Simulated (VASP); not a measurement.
# CsGa7 (P1) in VASP: single point with PBE

Aim: the single point of CsGa7 with PBE.

All numbers are computed with VASP 6.6.1; they aren't measurements. Logs are shortened: lines on timing, memory, paths and dates and some standing lists are left out, and cuts for length are marked.

**1. The cell of the first run**

The typed cell holds 16 atoms: a = 6.708 Å, b = 6.627 Å, c = 10.412 Å, α = 69.64°, β = 107.90°, γ = 118.37°.

**2. Single point, PBE**

File INCAR:

```
ALGO = Normal ; EDIFF = 1E-6
ENCUT = 400 ; GGA = PE
GGA_COMPAT = False ; ISIF = 2
ISMEAR = 0 ; LASPH = True
LCHARG = False ; LREAL = False
LWAVE = False ; NBANDS = 114
NELM = 120 ; PREC = Accurate
SIGMA = 0.1
```

File KPOINTS:

```
k-points
0
Gamma
  3 3 2
```

File POSCAR:

```
CsGa7
1.0
    6.7072940000      0.1178540000      0.0284820000
   -3.2515830000      5.7733780000      0.1197120000
   -3.2779710000      2.1113860000      9.6544010000
Ga Cs
14 2
Direct
    0.4747463396      0.5366217732      0.3941959951
    0.5397643778      0.4728340609      0.6348601555
    0.2021217550      0.7272319598      0.2502456419
    0.1977937944      0.2107678197      0.2190617522
    0.8266762324      0.7830496984      0.2579893006
    0.7639984275      0.1909190231      0.8051749144
    0.2201772682      0.2479423328      0.7732159912
    0.7828726194      0.7543122327      0.7716919979
    0.8170511824      0.1535626993      0.0493139295
    0.7763236813      0.5523860530      0.0397059859
    0.4402109304      0.2230870615      0.0574690977
    0.1906979694      0.8584863957      0.9175058522
    0.6040676961      0.8236719818      0.9537798900
    0.1546112975      0.4550218149      0.9326279061
    0.7703073711      0.2027802749      0.4030731553
    0.1574739471      0.7798409549      0.5919208770
```

Potentials or basis: VASP PAW PBE potentials, release 64 (Ga_d, Cs_sv).

On the command line:

```console
$ cat potpaw_PBE.64/Ga_d/POTCAR potpaw_PBE.64/Cs_sv/POTCAR > POTCAR
$ mpirun -np 1 vasp_std > vasp.out
```

OUTCAR:

```text
EDIFF = 1E-6
   ENCUT = 400
   GGA = PE
   ISIF = 2
   ISMEAR = 0
   LASPH = True
   LREAL = False
   NELM = 120
   PREC = Accurate

 ion  position               nearest neighbor table
   1  0.475  0.537  0.394-   2 2.33   3 2.53   5 2.65   4 2.88
   2  0.540  0.473  0.635-   1 2.33   8 2.39   7 2.50   6 2.76
   3  0.202  0.727  0.250-   1 2.53   5 2.74
   4  0.198  0.211  0.219-   9 2.56  11 2.63   5 2.74  14 2.86   1 2.88
   5  0.827  0.783  0.258-   1 2.65   9 2.67   4 2.74   3 2.74
   6  0.764  0.191  0.805-  13 2.32   9 2.40  14 2.61   2 2.76
   7  0.220  0.248  0.773-  12 2.44   2 2.50  14 2.73  11 2.86
   8  0.783  0.754  0.772-   2 2.39  12 2.58  10 2.65  13 2.79
   9  0.817  0.154  0.049-  13 2.34   6 2.40  14 2.51   4 2.56   5 2.67  10 2.75  11 2.81
  10  0.776  0.552  0.040-  11 2.28  13 2.36   8 2.65   9 2.75  12 2.91
  11  0.440  0.223  0.057-  10 2.28   4 2.63  14 2.76  12 2.81   9 2.81   7 2.86
  12  0.191  0.858  0.918-   7 2.44  14 2.52   8 2.58  13 2.79  11 2.81  10 2.91
  13  0.604  0.824  0.954-   6 2.32   9 2.34  10 2.36   8 2.79  12 2.79  14 2.84
  14  0.155  0.455  0.933-   9 2.51  12 2.52   6 2.61   7 2.73  11 2.76  13 2.84   4 2.86
  15  0.770  0.203  0.403-
  16  0.157  0.780  0.592-

  LATTYP: Found a triclinic cell.
 ALAT       =     6.6271424083
 B/A-ratio  =     1.0308488506
 C/A-ratio  =     1.5711200734
 COS(alpha) =     0.0357323808
 COS(beta)  =     0.3478762219
 COS(gamma) =     0.5034586142

  Lattice vectors:

 A1 = (   3.2515830000,  -5.7733780000,  -0.1197120000)
 A2 = (  -3.4557110000,  -5.8912320000,  -0.1481940000)
 A3 = (   3.2779710000,  -2.1113860000,  -9.6544010000)

Analysis of symmetry for initial positions (statically):
=====================================================================
 Subroutine PRICEL returns:
 Original cell was already a primitive cell.

 Routine SETGRP: Setting up the symmetry group for a
 triclinic supercell.

 Subroutine GETGRP returns: Found  1 space group operations
 (whereof  1 operations were pure point group operations)
 out of a pool of  2 trial point group operations.

The static configuration has the point symmetry C_1 .

Analysis of symmetry for dynamics (positions and initial velocities):
=====================================================================
 Subroutine PRICEL returns:
 Original cell was already a primitive cell.

 Routine SETGRP: Setting up the symmetry group for a
 triclinic supercell.

 Subroutine GETGRP returns: Found  1 space group operations
 (whereof  1 operations were pure point group operations)
 out of a pool of  2 trial point group operations.

The dynamic configuration has the point symmetry C_1 .

 Subroutine INISYM returns: Found  1 space group operations
 (whereof  1 operations are pure point group operations),
 and found     1 'primitive' translations

----------------------------------------------------------------------------------------

                                     Primitive cell

  volume of cell :     376.1561

  direct lattice vectors                    reciprocal lattice vectors
     6.707294000  0.117854000  0.028482000     0.147507223  0.082411717  0.032060141
    -3.251583000  5.773378000  0.119712000    -0.002864963  0.172397209 -0.038675451
    -3.277971000  2.111386000  9.654401000    -0.000399645 -0.002380807  0.103964687

  length of vectors
     6.708389791  6.627142408 10.412036467     0.171982338  0.176705394  0.103992712

  position of ions in fractional coordinates (direct lattice)
     0.474746340  0.536621773  0.394195995
     0.539764378  0.472834061  0.634860156
     0.202121755  0.727231960  0.250245642
     0.197793794  0.210767820  0.219061752
     0.826676232  0.783049698  0.257989301
     0.763998427  0.190919023  0.805174914
[... 8 lines left out ...]
     0.770307371  0.202780275  0.403073155
     0.157473947  0.779840955  0.591920877

  ion indices of the primitive-cell ions
   primitive index   ion index
                 1           1
                 2           2
                 3           3
                 4           4
                 5           5
                 6           6
[... 8 lines left out ...]
                15          15
                16          16

----------------------------------------------------------------------------------------

 KPOINTS: k-points

Automatic generation of k-mesh.
 Grid dimensions read from file:
 generate k-points for:    3    3    2

 Generating k-lattice:

  Cartesian coordinates                     Fractional coordinates (reciprocal lattice)
     0.049169074  0.027470572  0.010686714     0.333333333  0.000000000  0.000000000
    -0.000954988  0.057465736 -0.012891817     0.000000000  0.333333333  0.000000000
    -0.000199822 -0.001190403  0.051982344     0.000000000  0.000000000  0.500000000

  Length of vectors
     0.057327446  0.058901798  0.051996356

  Shift w.r.t. Gamma in fractional coordinates (k-lattice)
     0.000000000  0.000000000  0.000000000

 Subroutine IBZKPT returns following result:
 ===========================================

 Found     10 irreducible k-points:

 Following reciprocal coordinates:
            Coordinates               Weight
  0.000000  0.000000  0.000000      1.000000
  0.333333  0.000000 -0.000000      2.000000
 -0.000000  0.333333 -0.000000      2.000000
  0.333333  0.333333 -0.000000      2.000000
 -0.333333  0.333333 -0.000000      2.000000
  0.000000 -0.000000  0.500000      1.000000
  0.333333  0.000000  0.500000      2.000000
  0.000000  0.333333  0.500000      2.000000
  0.333333  0.333333  0.500000      2.000000
 -0.333333  0.333333  0.500000      2.000000
   k-points           NKPTS =     10   k-points in BZ     NKDIM =     10   number of bands    NBANDS=    114
   number of dos      NEDOS =    301   number of ions     NIONS =     16
   total plane-waves  NPLWV = 161280
   dimension x,y,z NGX =    48 NGY =   48 NGZ =   70
   dimension x,y,z NGXF=    96 NGYF=   96 NGZF=  140
   ions per type =              14   2
   NGX,Y,Z   is equivalent  to a cutoff of  11.90, 12.04, 11.18 a.u.
   NGXF,Y,Z  is equivalent  to a cutoff of  23.79, 24.08, 22.35 a.u.
 SYSTEM =  unknown system
   PREC   = accura    normal or accurate (medium, high low for compatibility)
   ISTART =      0    job   : 0-new  1-cont  2-samecut
   ICHARG =      2    charge: 1-file 2-atom 10-const
   ISPIN  =      1    spin polarized calculation?
   LNONCOLLINEAR =      F non collinear calculations
   LSORBIT =      F    spin-orbit coupling
   LASPH  =      T    aspherical Exc in radial PAW
   ENCUT  =  400.0 eV  29.40 Ry    5.42 a.u.  10.94 10.81 16.98*2*pi/ulx,y,z
   NELM   =    120;   NELMIN=  2; NELMDL= -5     # of ELM steps
   EDIFF  = 0.1E-05   stopping-criterion for ELM
   LREAL  =      F    real-space projection
   EDIFFG = 0.1E-04   stopping-criterion for IOM
   NSW    =      0    number of steps for IOM
   IBRION =     -1    ionic relax: 0-MD 1-quasi-New 2-CG
   NFREE  =      0    steps in history (QN), initial steepest desc. (CG)
   ISIF   =      2    stress and relaxation
   ISYM   =      2    0-nonsym 1-usesym 2-fastsym
   POTIM  = 0.5000    time-step for ionic-motion
   TEBEG  =    0.0;   TEEND  =   0.0 temperature during run
   PSTRESS=    0.0 pullay stress
   NELECT =     200.0000    total number of electrons
   NUPDOWN=      -1.0000    fix difference up-down
   EMIN   =  10.00;   EMAX   =-10.00  energy-range for DOS
   EFERMI =   0.00;   METHOD = LEGACY
   ISMEAR =     0;   SIGMA  =   0.10  broadening in eV -4-tet -1-fermi 0-gaus
   EFERMI_NEDOS =   21; number of points for ismear=-14 and -15
   IALGO  =     38    algorithm
   IMIX   =      4    mixing-type and parameters
     AMIX     =   0.40;   BMIX     =  1.00
     AMIX_MAG =   1.60;   BMIX_MAG =  1.00
  volume/ion in A,a.u.               =      23.51       158.65
  Fermi-wavevector in a.u.,A,eV,Ry     =   1.326260  2.506269 23.932191  1.758966
  Thomas-Fermi vector in A             =   2.455660
   LORBIT       =      0    0 simple, 1 ext, 2 COOP (PROOUT), +10 PAW based schemes
   GGA     = PE    functional components
   LHFCALC =     F    Hartree Fock is set to
   AEXX    =    0.0000 exact exchange contribution
   IVDW    =     0    specifies the selected vdW correction
   LEPSILON=     F    determine dielectric tensor
   LRPA    =     F    only Hartree local field effects (RPA)
 non-spin polarized calculation
 Gauss-broadening in eV      SIGMA  =   0.10
  energy-cutoff  :      400.00
  volume of cell :      376.16
 maximum number of plane-waves:      6848
 NGX is ok and might be reduce to    48
   NGX = 21   NGY = 21   NGZ = 33

 number of electron     200.0000006 magnetization

 Free energy of the ion-electron system (eV)
  ---------------------------------------------------
  ext. energy  EPLUGINS =         0.00000000
  ---------------------------------------------------
  free energy    TOTEN  =       -41.53084599 eV

  energy without entropy =      -41.50237875  energy(sigma->0) =      -41.51661237

 E-fermi :   4.2231     XC(G=0):  -9.9043

 val. band max:        4.2176385594   @ k =   0.0000   0.3333   0.5000
 cond. band min:       4.2523732000   @ k =   0.3333   0.3333  -0.0000
 fundamental gap:      0.0347346406
 Fermi energy:         4.2231249367

 k-point     1 :       0.0000    0.0000    0.0000
  band No.  band energies     occupation
      1     -18.1015      2.00000
      2     -18.0275      2.00000
      3     -11.3628      2.00000
      4     -11.2602      2.00000
      5     -11.2255      2.00000
      6     -11.1467      2.00000
[... 104 lines left out ...]
    111       7.9505      0.00000
    112       8.0886      0.00000

 k-point     2 :       0.3333    0.0000   -0.0000
  band No.  band energies     occupation
      1     -18.0878      2.00000
      2     -18.0407      2.00000
      3     -11.3672      2.00000
      4     -11.2613      2.00000
      5     -11.2231      2.00000
      6     -11.1508      2.00000
[... 912 lines left out ...]
 k-point    10 :      -0.3333    0.3333    0.5000
  band No.  band energies     occupation
      1     -18.0860      2.00000
      2     -18.0423      2.00000
      3     -11.3646      2.00000
      4     -11.2813      2.00000
      5     -11.2209      2.00000
      6     -11.1556      2.00000
[... 104 lines left out ...]
    111       7.1750      0.00000
    112       7.4194      0.00000
 [bands above 112 left out]

------------------------ aborting loop because EDIFF is reached ----------------------------------------

  FORCE on cell =-STRESS in cart. coord.  units (eV):
  Direction    XX          YY          ZZ          XY          YZ          ZX
  --------------------------------------------------------------------------------------
  -------------------------------------------------------------------------------------
  Total        3.8464438     11.7373222     10.9335296      0.7023255     -3.4210182     -0.2911432
  in kB       16.3833164     49.9932591     46.5696322      2.9914440    -14.5712836     -1.2400781
  external PRESSURE =      37.6487359 kB  Pullay stress =       0.0000000 kB

 VOLUME and BASIS-vectors are now :
 -----------------------------------------------------------------------------
  energy-cutoff  :      400.00
  volume of cell :      376.16
      direct lattice vectors                 reciprocal lattice vectors
     6.707294000  0.117854000  0.028482000     0.147507223  0.082411717  0.032060141
    -3.251583000  5.773378000  0.119712000    -0.002864963  0.172397209 -0.038675451
    -3.277971000  2.111386000  9.654401000    -0.000399645 -0.002380807  0.103964687

 POSITION                                       TOTAL-FORCE (eV/Angst)
 -----------------------------------------------------------------------------------
      0.14723      3.98637      3.88349         0.081652     -0.383834     -1.708367
      0.00185      4.13390      6.20117         0.192465     -0.937501      0.817772
     -1.82926      4.75077      2.50879        -0.351656      0.565811     -1.171776
     -0.07675      1.70268      2.14577         0.505692      0.411943      0.595686
      2.15293      5.16298      2.60802        -0.012252     -0.288727     -0.580326
      1.86423      2.89232      7.81810         0.349165      1.043776     -3.145169
[... 8 lines left out ...]
      3.18606      2.11255      3.93765         0.140087     -0.377103      0.533019
     -3.41979      5.77065      5.81248         0.348752      0.342091     -0.338796
 -----------------------------------------------------------------------------------
    total drift:                               -0.000632      0.000835     -0.000247

  FREE ENERGIE OF THE ION-ELECTRON SYSTEM (eV)
  ---------------------------------------------------
  free  energy   TOTEN  =       -41.5308459948 eV

  energy  without entropy=      -41.5023787512  energy(sigma->0) =      -41.51661237
```

It took 11 min on 1 thread of Intel Xeon Platinum 8259CL at 2.50GHz (Skylake/Cascade Lake), shared host; peak memory 0.51 GiB.

What came out:

- Free energy: -41.5308 eV
- Pressure: 3.8 GPa
- Largest force: 3.332 eV/Å
- Band gap on the k mesh: zero (bands 100 and 101 overlap by 0.55 eV)

Forces in eV/Å, atoms in the order of the input:
```
Ga   0.082 -0.384 -1.708
Ga   0.192 -0.938  0.818
Ga  -0.352  0.566 -1.172
Ga   0.506  0.412  0.596
Ga  -0.012 -0.289 -0.580
Ga   0.349  1.044 -3.145
Ga  -0.591  0.227  0.007
Ga  -0.322  1.205  0.420
Ga  -0.760  1.286  2.087
Ga   2.366  1.588  0.897
Ga  -1.445 -2.519  0.125
Ga   0.012 -0.051  1.229
Ga  -1.261 -1.983  0.006
Ga   0.747 -0.130  0.227
Cs   0.140 -0.377  0.533
Cs   0.349  0.342 -0.339
```

Stress tensor (GPa, compression positive):
```
 1.64  0.30 -0.12
 0.30  5.00 -1.46
-0.12 -1.46  4.66
```

Caveat: the k points lie up to 0.37 Å⁻¹ apart, too coarse for converged energies and pressures of a metal; spin-orbit coupling is left out, which moves the levels of the heavy elements; forces of over 1 eV/Å act on the atoms, so gaps and moduli don't describe the material at rest.
